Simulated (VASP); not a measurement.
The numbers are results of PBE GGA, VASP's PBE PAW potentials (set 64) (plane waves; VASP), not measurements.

VASP ran on this input.

### KPOINTS
```
K-points
0
G
 5 5 4
```

**POSCAR**
```
SnO
1
    3.8949140000     0.0000000000     0.0000000000
    0.0000000000     3.8188920000     0.0000000000
    0.0000000000     0.0000000000     4.7291480000
Sn O
2 2
Direct
  0.5000000000   0.0000000000   0.7620000000
  0.0000000000   0.5000000000   0.2380000000
  0.5000000000   0.5000000000   0.0000000000
  0.0076060000   0.0000000000   0.0000000000
```

### INCAR
```
# general
SYSTEM  = SnO
PREC    = Accurate
ENCUT   = 250
LREAL   = F   # projection in real space or not
LASPH   = T

# electronic loop
EDIFF   = 1E-6   # SCF stop (eV)
NELM    = 100   # most electronic steps
ALGO    = Normal   # blocked Davidson
LMAXMIX = 4

# smearing
ISMEAR  = 0   # Gaussian
SIGMA   = 0.05

# functional
GGA     = PE   # PBE

# ions
ISIF    = 2

# output
LWAVE   = F
LCHARG  = F
```

POTCAR, in this order: Sn_d O (PBE.64 set). Program: vasp_std.

The run wrote:

File OSZICAR:
```
       N       E                     dE             d eps       ncg     rms          rms(c)
DAV:   1     0.302220705389E+03    0.30222E+03   -0.14019E+04  1624   0.162E+03
DAV:   2     0.691195938206E+01   -0.29531E+03   -0.29061E+03  1816   0.421E+02
DAV:   3    -0.247081543150E+02   -0.31620E+02   -0.31535E+02  1864   0.145E+02
DAV:   4    -0.254895415656E+02   -0.78139E+00   -0.78070E+00  1872   0.249E+01
DAV:   5    -0.255083716966E+02   -0.18830E-01   -0.18829E-01  1976   0.343E+00    0.892E+00
DAV:   6    -0.234807402566E+02    0.20276E+01   -0.92303E+00  2704   0.326E+01    0.477E+00
DAV:   7    -0.234225864177E+02    0.58154E-01   -0.81166E-01  1632   0.498E+00    0.288E+00
DAV:   8    -0.233822339085E+02    0.40353E-01   -0.28720E-01  2240   0.379E+00    0.829E-01
DAV:   9    -0.233668693323E+02    0.15365E-01   -0.95273E-02  2400   0.291E+00    0.210E-01
DAV:  10    -0.233682283913E+02   -0.13591E-02   -0.91522E-03  2152   0.843E-01    0.933E-02
DAV:  11    -0.233680121611E+02    0.21623E-03   -0.13700E-03  2560   0.394E-01    0.299E-02
DAV:  12    -0.233680327869E+02   -0.20626E-04   -0.15573E-04  1712   0.751E-02    0.201E-02
DAV:  13    -0.233680323135E+02    0.47338E-06   -0.28985E-05  1896   0.524E-02    0.493E-03
DAV:  14    -0.233680320242E+02    0.28930E-06   -0.45670E-06  1832   0.235E-02
   1 F= -.23368032E+02 E0= -.23368032E+02  d E =-.121888E-16
```

### OUTCAR
```
------------------------ aborting loop because EDIFF is reached ----------------------------------------
  FORCE on cell =-STRESS in cart. coord.  units (eV):
  Direction    XX          YY          ZZ          XY          YZ          ZX
  --------------------------------------------------------------------------------------
  Total      -19.2316926    -18.3916198    -18.4451452      0.0000000      0.0000000     -0.0971115
  in kB     -438.0361329   -418.9019738   -420.1211108      0.0000000      0.0000000     -2.2118876
  external PRESSURE =    -425.6864058 kB  Pullay stress =       0.0000000 kB
  volume of cell :       70.34
      direct lattice vectors                 reciprocal lattice vectors
     3.894914000  0.000000000  0.000000000     0.256745078  0.000000000  0.000000000
     0.000000000  3.818892000  0.000000000     0.000000000  0.261856057  0.000000000
     0.000000000  0.000000000  4.729148000     0.000000000  0.000000000  0.211454579
 POSITION                                       TOTAL-FORCE (eV/Angst)
 -----------------------------------------------------------------------------------
      1.94746      0.00000      3.60361         0.040071      0.000000     -0.448541
      0.00000      1.90945      1.12554         0.023985      0.000000      0.442828
      1.94746      1.90945      0.00000         0.178002      0.000000      0.121985
      0.02962      0.00000      0.00000        -0.242058      0.000000     -0.116271
 -----------------------------------------------------------------------------------
    total drift:                               -0.001168     -0.000000     -0.000028
  FREE ENERGIE OF THE ION-ELECTRON SYSTEM (eV)
  ---------------------------------------------------
  free  energy   TOTEN  =       -23.3680320242 eV

  energy  without entropy=      -23.3680320242  energy(sigma->0) =      -23.36803202
```
(Selected blocks of OUTCAR.)

At this cut-off the stress carries a Pulay error, which pulls relaxed volumes low.

The compound is SnO in the litharge structure, distorted on purpose: the tetragonal cell is strained so that a and b differ, and one O atom is moved off its site along x. The cell was not relaxed at this level. The run is one of a series of settings (ENCUT = 250 against the base run), some of them coarse on purpose.
